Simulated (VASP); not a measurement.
A convergence study with VASP on Mg (hcp): one setting is varied, all else stays as given below, so the limit is that of these other settings. ε∞ is the independent-particle value.

```
Mg
1.0
    1.60500    -2.77994     0.00000
    1.60500     2.77994     0.00000
    0.00000     0.00000     5.21000
Mg
2
Direct
  0.33333   0.66667   0.25000
  0.66667   0.33333   0.75000
```

The numbers are results of PBE GGA, VASP's PBE PAW potentials (set 64) (plane waves; VASP), not measurements. The tightest run used: 550 eV cut-off, 11×11×6 Γ-centred mesh, first-order Methfessel-Paxton smearing of 0.10 eV, potentials Mg.

Problem. The settings run are NBANDS = 3; NBANDS = 4; NBANDS = 6; NBANDS = 10; NBANDS = 18; NBANDS = 34; NBANDS = 66; NBANDS = 130. From which on does the energy per atom stay within 0.002 eV/atom of the tightest run?

Solution. From NBANDS = 4 on: it is off by 0.0000 there and by no more than 0.002 in any finer run, while NBANDS = 3 is off by 0.0033.
```csv
setting,E (eV/atom),bands,difference judged (eV/atom)
NBANDS = 3,-1.5120,3,0.0033
NBANDS = 4,-1.5154,4,0.0000
NBANDS = 6,-1.5154,6,0.0000
NBANDS = 10,-1.5154,10,0.0000
NBANDS = 18,-1.5154,18,0.0000
NBANDS = 34,-1.5154,34,0.0000
NBANDS = 66,-1.5154,66,0.0000
NBANDS = 130,-1.5154,130,0.0000
```

VASP warned of too few bands at NBANDS = 3; NBANDS = 4.

Left out are rungs that failed or repeat a setting and relaxations that didn't move; long series are thinned to 24 rows.

The compound is Mg in the hcp structure. The cell was not relaxed at this level.
